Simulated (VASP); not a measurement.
# CoGe (P4/mmm) in VASP: single point with PBEsol

Aim: the single point of CoGe with PBEsol.

All numbers are computed with VASP 6.6.1; they aren't measurements. Logs are shortened: lines on timing, memory, paths and dates and some standing lists are left out, and cuts for length are marked.

## 1. The cell of the first run

It takes space group P4/mmm (No. 123, tetragonal). The conventional cell has a = 2.862 Å, b = 2.862 Å, c = 2.892 Å, α = 90.00°, β = 90.00°, γ = 90.00°. Within 3.3 Å of Co (site symmetry 4/mmm) lie 8 Ge at 2.49 Å and 6 Co at 2.86 to 2.89 Å. Within 3.3 Å of Ge (site symmetry 4/mmm) lie 8 Co at 2.49 Å and 6 Ge at 2.86 to 2.89 Å.

## 2. Single point, PBEsol, collinear spin, antiferromagnetic start

INCAR

```
PREC = Accurate
ENCUT = 520
EDIFF = 1E-6
ISMEAR = 0
SIGMA = 0.1
LREAL = False
LASPH = True
NELM = 150
ALGO = Normal
ISIF = 2
LWAVE = False
LCHARG = True
ISPIN = 2
MAGMOM = 2 -2 0 0
LORBIT = 11
LMAXMIX = 4
GGA = PS
LELF = True
LVHAR = True
NBANDS = 35
```

KPOINTS

```
Automatic mesh
0
Gamma
  14 14 7
```

POSCAR

```
CoGe
1.0
    2.8616935883      0.0000000000      0.0000000000
    0.0000000000      2.8616935883      0.0000000000
    0.0000000000      0.0000000000      5.7838214939
Co Ge
2 2
Direct
    1.0000000000      0.0000000000      0.0000000000
    1.0000000000      0.0000000000      0.5000000000
    0.5000000000      0.5000000000      0.2500000000
    0.5000000000      0.5000000000      0.7500000000
```

Potentials or basis: VASP PAW PBE potentials, release 64 (Co, Ge_d).

Started as:

```sh
cat potpaw_PBE.64/Co/POTCAR potpaw_PBE.64/Ge_d/POTCAR > POTCAR
mpirun -np 1 vasp_std > vasp.out
```

OUTCAR:

```text
PREC = Accurate
   ENCUT = 520
   EDIFF = 1E-6
   ISMEAR = 0
   LREAL = False
   LASPH = True
   NELM = 150
   ISIF = 2
   ISPIN = 2
   LORBIT = 11
   GGA = PS

 ion  position               nearest neighbor table
   1  0.000  0.000  0.000-   3 2.49   4 2.49   3 2.49   4 2.49   3 2.49   4 2.49   3 2.49   4 2.49
                             2 2.89   2 2.89
   2  0.000  0.000  0.500-   3 2.49   4 2.49   3 2.49   4 2.49   3 2.49   4 2.49   3 2.49   4 2.49
                             1 2.89   1 2.89
   3  0.500  0.500  0.250-   1 2.49   2 2.49   1 2.49   2 2.49   1 2.49   2 2.49   1 2.49   2 2.49
                             4 2.89   4 2.89
   4  0.500  0.500  0.750-   1 2.49   2 2.49   1 2.49   2 2.49   1 2.49   2 2.49   1 2.49   2 2.49
                             3 2.89   3 2.89
[... 7 lines left out ...]
 A1 = (   2.8616935883,   0.0000000000,   0.0000000000)
 A2 = (   0.0000000000,   2.8616935883,   0.0000000000)
 A3 = (   0.0000000000,   0.0000000000,   5.7838214939)

Analysis of symmetry for initial positions (statically):
=====================================================================
 Subroutine PRICEL returns following result:

  LATTYP: Found a simple tetragonal cell.
 ALAT       =     2.8616935883
 C/A-ratio  =     1.0105591873
[... 12 lines left out ...]
 Subroutine GETGRP returns: Found 16 space group operations
 (whereof 16 operations were pure point group operations)
 out of a pool of 16 trial point group operations.

The static configuration has the point symmetry D_4h.

Analysis of symmetry for dynamics (positions and initial velocities):
=====================================================================
 Subroutine PRICEL returns following result:

  LATTYP: Found a simple tetragonal cell.
 ALAT       =     2.8616935883
 C/A-ratio  =     1.0105591873
[... 12 lines left out ...]
 Subroutine GETGRP returns: Found 16 space group operations
 (whereof 16 operations were pure point group operations)
 out of a pool of 16 trial point group operations.

The dynamic configuration has the point symmetry D_4h.

Analysis of structural, dynamic, and magnetic symmetry:
=====================================================================
 Subroutine PRICEL returns following result:

  LATTYP: Found a simple tetragonal cell.
 ALAT       =     2.8616935883
 C/A-ratio  =     1.0105591873
[... 12 lines left out ...]
 Subroutine GETGRP returns: Found 16 space group operations
 (whereof 16 operations were pure point group operations)
 out of a pool of 16 trial point group operations.

The overall configuration has the point symmetry D_4h.

 Subroutine INISYM returns: Found 16 space group operations
 (whereof 16 operations are pure point group operations),
 and found     2 'primitive' translations

----------------------------------------------------------------------------------------

                                     Primitive cell

  volume of cell :      23.6827

  direct lattice vectors                    reciprocal lattice vectors
     2.861693588  0.000000000  0.000000000     0.349443422  0.000000000  0.000000000
     0.000000000  2.861693588  0.000000000     0.000000000  0.349443422  0.000000000
     0.000000000  0.000000000  2.891910747     0.000000000  0.000000000  0.345792138

  length of vectors
     2.861693588  2.861693588  2.891910747     0.349443422  0.349443422  0.345792138

  position of ions in fractional coordinates (direct lattice)
     0.000000000  0.000000000  0.000000000
     0.500000000  0.500000000  0.500000000

  ion indices of the primitive-cell ions
   primitive index   ion index
                 1           1
                 2           3

----------------------------------------------------------------------------------------

 KPOINTS: Automatic mesh

Automatic generation of k-mesh.
 Grid dimensions read from file:
 generate k-points for:   14   14    7

 Generating k-lattice:

  Cartesian coordinates                     Fractional coordinates (reciprocal lattice)
     0.024960244  0.000000000  0.000000000     0.071428571  0.000000000  0.000000000
     0.000000000  0.024960244  0.000000000     0.000000000  0.071428571  0.000000000
     0.000000000  0.000000000  0.024699438     0.000000000  0.000000000  0.142857143

  Length of vectors
     0.024960244  0.024960244  0.024699438

  Shift w.r.t. Gamma in fractional coordinates (k-lattice)
     0.000000000  0.000000000  0.000000000

 Subroutine IBZKPT returns following result:
 ===========================================

 Found    144 irreducible k-points:

 Following reciprocal coordinates:
            Coordinates               Weight
  0.000000  0.000000  0.000000      1.000000
  0.071429  0.000000  0.000000      4.000000
  0.142857  0.000000  0.000000      4.000000
  0.214286  0.000000  0.000000      4.000000
  0.285714  0.000000  0.000000      4.000000
  0.357143  0.000000  0.000000      4.000000
[... 16 lines left out ...]
  0.285714  0.214286  0.000000      8.000000
  0.357143  0.214286  0.000000      8.000000
 [... further k-points ...]
   k-points           NKPTS =    144   k-points in BZ     NKDIM =    144   number of bands    NBANDS=     35
   number of dos      NEDOS =    301   number of ions     NIONS =      4
   total plane-waves  NPLWV =  27648
   dimension x,y,z NGX =    24 NGY =   24 NGZ =   48
   dimension x,y,z NGXF=    48 NGYF=   48 NGZF=   96
   ions per type =               2   2
   NGX,Y,Z   is equivalent  to a cutoff of  13.94, 13.94, 13.80 a.u.
   NGXF,Y,Z  is equivalent  to a cutoff of  27.88, 27.88, 27.59 a.u.
 SYSTEM =  unknown system
   PREC   = accura    normal or accurate (medium, high low for compatibility)
   ISTART =      0    job   : 0-new  1-cont  2-samecut
   ICHARG =      2    charge: 1-file 2-atom 10-const
   ISPIN  =      2    spin polarized calculation?
   LNONCOLLINEAR =      F non collinear calculations
   LSORBIT =      F    spin-orbit coupling
   LASPH  =      T    aspherical Exc in radial PAW
   ENCUT  =  520.0 eV  38.22 Ry    6.18 a.u.   5.32  5.32 10.75*2*pi/ulx,y,z
   NELM   =    150;   NELMIN=  2; NELMDL= -5     # of ELM steps
   EDIFF  = 0.1E-05   stopping-criterion for ELM
   LREAL  =      F    real-space projection
   EDIFFG = 0.1E-04   stopping-criterion for IOM
   NSW    =      0    number of steps for IOM
   IBRION =     -1    ionic relax: 0-MD 1-quasi-New 2-CG
   NFREE  =      0    steps in history (QN), initial steepest desc. (CG)
   ISIF   =      2    stress and relaxation
   ISYM   =      2    0-nonsym 1-usesym 2-fastsym
   POTIM  = 0.5000    time-step for ionic-motion
   TEBEG  =    0.0;   TEEND  =   0.0 temperature during run
   PSTRESS=    0.0 pullay stress
   NELECT =      46.0000    total number of electrons
   NUPDOWN=      -1.0000    fix difference up-down
   EMIN   =  10.00;   EMAX   =-10.00  energy-range for DOS
   EFERMI =   0.00;   METHOD = LEGACY
   ISMEAR =     0;   SIGMA  =   0.10  broadening in eV -4-tet -1-fermi 0-gaus
   EFERMI_NEDOS =   21; number of points for ismear=-14 and -15
   IALGO  =     38    algorithm
   IMIX   =      4    mixing-type and parameters
     AMIX     =   0.40;   BMIX     =  1.00
     AMIX_MAG =   1.60;   BMIX_MAG =  1.00
  volume/ion in A,a.u.               =      11.84        79.91
  Fermi-wavevector in a.u.,A,eV,Ry     =   1.621214  3.063651 35.760674  2.628335
  Thomas-Fermi vector in A             =   2.715027
   LORBIT       =     11    0 simple, 1 ext, 2 COOP (PROOUT), +10 PAW based schemes
   GGA     = PS    functional components
   LHFCALC =     F    Hartree Fock is set to
   AEXX    =    0.0000 exact exchange contribution
   IVDW    =     0    specifies the selected vdW correction
   LEPSILON=     F    determine dielectric tensor
   LRPA    =     F    only Hartree local field effects (RPA)
 spin polarized calculation
 Gauss-broadening in eV      SIGMA  =   0.10
  energy-cutoff  :      520.00
  volume of cell :       47.37
 maximum number of plane-waves:      1302
 NGX is ok and might be reduce to    24
   NGX = 11   NGY = 11   NGZ = 21

 number of electron      45.9999991 magnetization       0.0000000

 number of electron      45.9999991 magnetization      -0.0000000

 Free energy of the ion-electron system (eV)
  ---------------------------------------------------
  ext. energy  EPLUGINS =         0.00000000
  ---------------------------------------------------
  free energy    TOTEN  =       -25.74873363 eV

  energy without entropy =      -25.72449885  energy(sigma->0) =      -25.73661624

 E-fermi :  11.0328     XC(G=0): -13.5421

 val. band max:       11.0284898901   @ k =   0.5000   0.0714   0.1429
 cond. band min:      11.0329299015   @ k =   0.5000   0.1429   0.1429
 fundamental gap:      0.0044400114
 Fermi energy:        11.0327530563

 spin component 1

 k-point     1 :       0.0000    0.0000    0.0000
  band No.  band energies     occupation
      1     -14.0107      1.00000
      2     -14.0001      1.00000
      3     -13.9986      1.00000
      4     -13.9012      1.00000
      5     -13.9012      1.00000
      6     -13.8753      1.00000
[... 901 lines left out ...]
     34      24.7555      0.00000
     35      25.5270      0.00000

 [... further k-points ...]

 spin component 2

 k-point     1 :       0.0000    0.0000    0.0000
  band No.  band energies     occupation
      1     -14.0107      1.00000
      2     -14.0001      1.00000
      3     -13.9986      1.00000
      4     -13.9012      1.00000
      5     -13.9012      1.00000
      6     -13.8753      1.00000
[... 901 lines left out ...]
     34      24.7555      0.00000
     35      25.5270      0.00000

 [... further k-points ...]

------------------------ aborting loop because EDIFF is reached ----------------------------------------

  FORCE on cell =-STRESS in cart. coord.  units (eV):
  Direction    XX          YY          ZZ          XY          YZ          ZX
  --------------------------------------------------------------------------------------
  -------------------------------------------------------------------------------------
  Total        0.1401626      0.1401626      0.5280399      0.0000000      0.0000000      0.0000000
  in kB        4.7411259      4.7411259     17.8614296      0.0000000      0.0000000      0.0000000
  external PRESSURE =       9.1145604 kB  Pullay stress =       0.0000000 kB

 VOLUME and BASIS-vectors are now :
 -----------------------------------------------------------------------------
  energy-cutoff  :      520.00
  volume of cell :       47.37
      direct lattice vectors                 reciprocal lattice vectors
     2.861693588  0.000000000  0.000000000     0.349443422  0.000000000  0.000000000
     0.000000000  2.861693588  0.000000000     0.000000000  0.349443422  0.000000000
     0.000000000  0.000000000  5.783821494     0.000000000  0.000000000  0.172896069

 POSITION                                       TOTAL-FORCE (eV/Angst)
 -----------------------------------------------------------------------------------
      0.00000      0.00000      0.00000        -0.000000      0.000000     -0.000000
      0.00000      0.00000      2.89191        -0.000000      0.000000      0.000000
      1.43085      1.43085      1.44596         0.000000     -0.000000     -0.000000
      1.43085      1.43085      4.33787        -0.000000     -0.000000     -0.000000
 -----------------------------------------------------------------------------------
    total drift:                                0.000000     -0.000000     -0.000000

  FREE ENERGIE OF THE ION-ELECTRON SYSTEM (eV)
  ---------------------------------------------------
  free  energy   TOTEN  =       -25.7487336282 eV

  energy  without entropy=      -25.7244988457  energy(sigma->0) =      -25.73661624

 total charge

# of ion       s       p       d       tot
------------------------------------------
    1        0.399   0.481   7.556   8.436
    2        0.399   0.481   7.556   8.436
    3        1.109   1.223  10.140  12.472
    4        1.109   1.223  10.140  12.472
--------------------------------------------------
tot          3.015   3.407  35.393  41.815

 magnetization (x)

# of ion       s       p       d       tot
------------------------------------------
    1        0.004  -0.000   0.412   0.416
    2       -0.004   0.000  -0.412  -0.416
    3        0.000   0.000   0.000   0.000
    4        0.000   0.000   0.000   0.000
--------------------------------------------------
tot          0.000   0.000   0.000   0.000
```

Run time: 16 min. Hardware: 1 thread of Intel Xeon 8259CL, shared host; peak memory 0.45 GiB.

Results:

| Property | Result |
| --- | --- |
| Free energy | -25.7487 eV |
| Pressure | 0.9 GPa |
| Band gap on the k mesh | zero (filled and empty bands overlap) |
| Net moment | 0.00 μB per cell |
| Site moments | Co +0.42, -0.42; Ge +0.00 μB |
| Valence electrons inside the program's atomic spheres | Co 8.44; Ge 12.47 |

Stress tensor (GPa, compression positive):
```
0.47 0.00 0.00
0.00 0.47 0.00
0.00 0.00 1.79
```

Caveat: the antiferromagnetic order is the one typed at the start, and another may lie lower; the PAW data sets were made with another functional, which shifts forces and pressure a little.
